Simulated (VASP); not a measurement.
Method: HSE06 screened hybrid, VASP's PBE PAW potentials (set 64) (plane waves; VASP).

Input for VASP

File KPOINTS:
```
Automatic
0
Gamma
1 1 1
```

### INCAR
```
SYSTEM = C35Si36
PREC = Normal; ENCUT = 400; LREAL = Auto
LASPH = T; ISYM = 0; NELECT = 282.0
EDIFF = 1E-5; NELM = 50; NELMIN = 4
ALGO = Normal
ISMEAR = 0; SIGMA = 0.05
GGA = PE; LHFCALC = T; AEXX = 0.25
HFSCREEN = 0.2; PRECFOCK = Fast
ISPIN = 2; MAGMOM = 71*0.0282; NUPDOWN = 2
ISIF = 0
LWAVE = F; LCHARG = F; LORBIT = 10
```

**POSCAR**
```
C35Si36
1
    4.6409808259    -8.0384148410     0.0000000000
    4.6409808259     8.0384148410     0.0000000000
    0.0000000000     0.0000000000    10.1276834097
Si C
36 35
Direct
  0.9995777835   0.9999354269   0.9999068758
  0.9982829215   0.9998855417   0.4993098004
  0.2221873115   0.1109790944   0.7519457398
  0.1089874282   0.2207896632   0.2495584708
  0.9997399402   0.3326475578   0.0000494135
  0.9985043947   0.3306699523   0.4992778934
  0.2221746468   0.4438392029   0.7520028569
  0.1107183065   0.5551669067   0.2504471311
  0.0001990571   0.6666874837   0.0002044072
  0.0001317510   0.6663276970   0.4998185694
  0.2217615498   0.7773255580   0.7507745548
  0.1107122272   0.8883339967   0.2505006337
  0.3330120323   0.9995303157   0.0001629211
  0.3324302101   0.9987194888   0.4997660527
  0.5552277107   0.1108412385   0.7520603438
  0.4434945323   0.2208181310   0.2496986204
  0.3327850664   0.3328836628   0.0013818677
  0.3270049696   0.3299094910   0.4948795313
  0.5553305148   0.4438540922   0.7611066763
  0.4433857263   0.5554669056   0.2495815198
  0.3329728020   0.6666659851   0.0000992097
  0.3321925358   0.6664122890   0.4998019724
  0.5551552658   0.7767193999   0.7519999134
  0.4439037811   0.8884116943   0.2503476449
  0.6670324842   0.9999249548   0.0000108401
  0.6677916515   0.9998820187   0.4993227257
  0.8885284617   0.1104777114   0.7512766536
  0.7781322729   0.2207346953   0.2495672324
  0.6667731291   0.3328176439   0.0015047646
  0.6692377552   0.3297601192   0.4950324693
  0.8882751205   0.4437833949   0.7521331194
  0.7781590193   0.5553314808   0.2496485306
  0.6666475403   0.6667366844   0.0014595358
  0.6680994567   0.6704831442   0.4951530871
  0.8880408021   0.7767467129   0.7519558017
  0.7779254911   0.8895709147   0.2496347105
  0.9996580589   0.9991999122   0.8128104485
  0.9994586878   0.9993253132   0.3130191247
  0.2244311300   0.1121023207   0.5627806209
  0.1103150212   0.2215278106   0.0621354889
  0.9997439155   0.3328405704   0.8129691755
  0.9996028224   0.3328820484   0.3130122616
  0.2243258319   0.4449463493   0.5628345628
  0.1107087126   0.5550354258   0.0622365764
  0.9995674670   0.6660539981   0.8133768375
  0.9996054878   0.6661882582   0.3131796164
  0.2215651542   0.7772690326   0.5619413181
  0.1107307118   0.8887007820   0.0622582601
  0.3329146463   0.9994972045   0.8133444383
  0.3329580805   0.9995939949   0.3131558977
  0.5538414683   0.1119365692   0.5628949414
  0.4441429438   0.2217251994   0.0621425370
  0.3316607040   0.3320975382   0.8149570317
  0.3329202061   0.3328641401   0.3108343566
  0.4439835621   0.5553132112   0.0620629549
  0.3328384615   0.6661031248   0.8133192572
  0.3329334829   0.6663670448   0.3131472708
  0.5535726295   0.7739974317   0.5628687576
  0.4444603092   0.8887548608   0.0620947695
  0.6660533358   0.9991797026   0.8129367864
  0.6661275524   0.9992671611   0.3130288443
  0.8882829996   0.1102766485   0.5622879095
  0.7779532548   0.2215354395   0.0621913063
  0.6670179609   0.3319209887   0.8151804266
  0.6662374260   0.3327633776   0.3109385553
  0.8869848520   0.4449312502   0.5629341230
  0.7777281891   0.5552798970   0.0621708024
  0.6669144259   0.6673448048   0.8151158717
  0.6658780555   0.6656683198   0.3109708174
  0.8862796868   0.7738658191   0.5628183030
  0.7777961161   0.8889851995   0.0622356590
```

POTCAR, in this order: Si C (PBE.64 set). Program: vasp_gam. Read from the step before: WAVECAR.

Output

File OSZICAR:
```
       N       E                     dE             d eps       ncg     rms          rms(c)
DAV:   1    -0.623304684460E+03   -0.62330E+03   -0.10929E+01   720   0.774E+00    0.154E+01
DAV:   2    -0.623439750466E+03   -0.13507E+00   -0.37778E-01   774   0.142E+00    0.114E+01
DAV:   3    -0.623445124612E+03   -0.53741E-02   -0.38188E-02   810   0.421E-01    0.675E+00
DAV:   4    -0.623438185083E+03    0.69395E-02   -0.96006E-03   837   0.218E-01    0.389E+00
DAV:   5    -0.623435840628E+03    0.23445E-02   -0.23447E-03   819   0.112E-01    0.222E+00
DAV:   6    -0.623435056464E+03    0.78416E-03   -0.56774E-04   819   0.556E-02    0.127E+00
DAV:   7    -0.623434799385E+03    0.25708E-03   -0.13832E-04   792   0.266E-02    0.730E-01
DAV:   8    -0.623434718190E+03    0.81196E-04   -0.42754E-05   684   0.154E-02    0.423E-01
DAV:   9    -0.623434695023E+03    0.23167E-04   -0.17906E-05   468   0.104E-02    0.242E-01
DAV:  10    -0.623434689833E+03    0.51898E-05   -0.72794E-06   432   0.655E-03
   1 F= -.62343469E+03 E0= -.62343469E+03  d E =-.198240E-09  mag=     2.0000
```

OUTCAR:
```
------------------------ aborting loop because EDIFF is reached ----------------------------------------
  volume of cell :      755.65
      direct lattice vectors                 reciprocal lattice vectors
     4.640980826 -8.038414841  0.000000000     0.107735847 -0.062201318  0.000000000
     4.640980826  8.038414841  0.000000000     0.107735847  0.062201318  0.000000000
     0.000000000  0.000000000 10.127683410     0.000000000  0.000000000  0.098739263
  FREE ENERGIE OF THE ION-ELECTRON SYSTEM (eV)
  ---------------------------------------------------
  free  energy   TOTEN  =      -623.4346898333 eV

  energy  without entropy=     -623.4346898331  energy(sigma->0) =     -623.43468983

  exchange ACFDT corr.  =         0.00000000  see jH, gK, PRB 81, 115126

 total charge

# of ion       s       p       d       tot
------------------------------------------
    1        0.703   0.973   0.000   1.676
    2        0.709   0.953   0.000   1.662
    3        0.705   0.969   0.000   1.674
    4        0.706   0.969   0.000   1.675
    5        0.703   0.974   0.000   1.676
    6        0.709   0.954   0.000   1.662
    7        0.705   0.970   0.000   1.674
    8        0.705   0.971   0.000   1.676
    9        0.703   0.973   0.000   1.676
   10        0.703   0.976   0.000   1.679
   11        0.704   0.968   0.000   1.672
   12        0.705   0.971   0.000   1.676
   13        0.703   0.973   0.000   1.676
   14        0.703   0.976   0.000   1.679
   15        0.705   0.969   0.000   1.674
   16        0.705   0.974   0.000   1.679
   17        0.705   0.974   0.000   1.679
   18        0.734   0.899   0.000   1.633
   19        0.731   0.955   0.000   1.685
   20        0.705   0.974   0.000   1.679
   21        0.703   0.973   0.000   1.676
   22        0.703   0.976   0.000   1.679
   23        0.705   0.969   0.000   1.674
   24        0.705   0.972   0.000   1.676
   25        0.703   0.973   0.000   1.676
   26        0.709   0.954   0.000   1.662
   27        0.705   0.969   0.000   1.674
   28        0.707   0.969   0.000   1.676
   29        0.705   0.974   0.000   1.679
   30        0.734   0.899   0.000   1.634
   31        0.705   0.970   0.000   1.674
   32        0.705   0.974   0.000   1.679
   33        0.705   0.974   0.000   1.680
   34        0.734   0.899   0.000   1.633
   35        0.705   0.970   0.000   1.674
   36        0.707   0.969   0.000   1.676
   37        0.827   1.717   0.000   2.544
   38        0.828   1.717   0.000   2.545
   39        0.835   1.679   0.000   2.515
   40        0.831   1.712   0.000   2.543
   41        0.827   1.718   0.000   2.544
   42        0.827   1.718   0.000   2.545
   43        0.835   1.681   0.000   2.516
   44        0.830   1.705   0.000   2.535
   45        0.827   1.717   0.000   2.544
   46        0.827   1.715   0.000   2.542
   47        0.827   1.717   0.000   2.544
   48        0.830   1.706   0.000   2.536
   49        0.827   1.717   0.000   2.544
   50        0.827   1.716   0.000   2.543
   51        0.835   1.679   0.000   2.514
   52        0.830   1.711   0.000   2.541
   53        0.830   1.716   0.000   2.547
   54        0.830   1.715   0.000   2.546
   55        0.830   1.710   0.000   2.540
   56        0.827   1.717   0.000   2.544
   57        0.827   1.715   0.000   2.542
   58        0.835   1.679   0.000   2.514
   59        0.830   1.706   0.000   2.536
   60        0.827   1.716   0.000   2.543
   61        0.828   1.717   0.000   2.544
   62        0.828   1.720   0.000   2.548
   63        0.831   1.712   0.000   2.543
   64        0.830   1.716   0.000   2.546
   65        0.831   1.714   0.000   2.545
   66        0.835   1.681   0.000   2.516
   67        0.831   1.709   0.000   2.540
   68        0.831   1.715   0.000   2.546
   69        0.831   1.713   0.000   2.544
   70        0.835   1.679   0.000   2.514
   71        0.832   1.710   0.000   2.542
--------------------------------------------------
tot         54.540  94.483   0.000 149.023

 magnetization (x)

# of ion       s       p       d       tot
------------------------------------------
    1       -0.000   0.002   0.000   0.002
    2       -0.001  -0.001   0.000  -0.001
    3       -0.000   0.002   0.000   0.002
    4        0.000   0.002   0.000   0.003
    5       -0.000   0.001   0.000   0.001
    6       -0.001  -0.000   0.000  -0.001
    7       -0.000   0.001   0.000   0.001
    8       -0.001  -0.001   0.000  -0.002
    9       -0.001   0.001   0.000  -0.000
   10       -0.000   0.000   0.000  -0.000
   11       -0.001   0.001   0.000   0.001
   12       -0.001  -0.001   0.000  -0.002
   13       -0.001   0.002   0.000   0.000
   14       -0.001  -0.000   0.000  -0.001
...
```
(Selected blocks of OUTCAR.)

The cell is charged, with a uniform compensating background. The supercell is sampled at Γ alone, which is coarse: total energies, pressure and levels can be off, energies of defects by several tenths of an eV.

The cell is a supercell with a defect, built from SiC (4h): vac_C (a carbon vacancy), charge +2. NUPDOWN = 2 holds it in a triplet, which is an excited state: the highest filled spin-up level (8.99 eV) lies above the lowest empty spin-down level (7.62 eV). The ground state of this charge state is a singlet, so the energy here isn't that of the ground state. The cell's shape comes from a PBE relaxation.
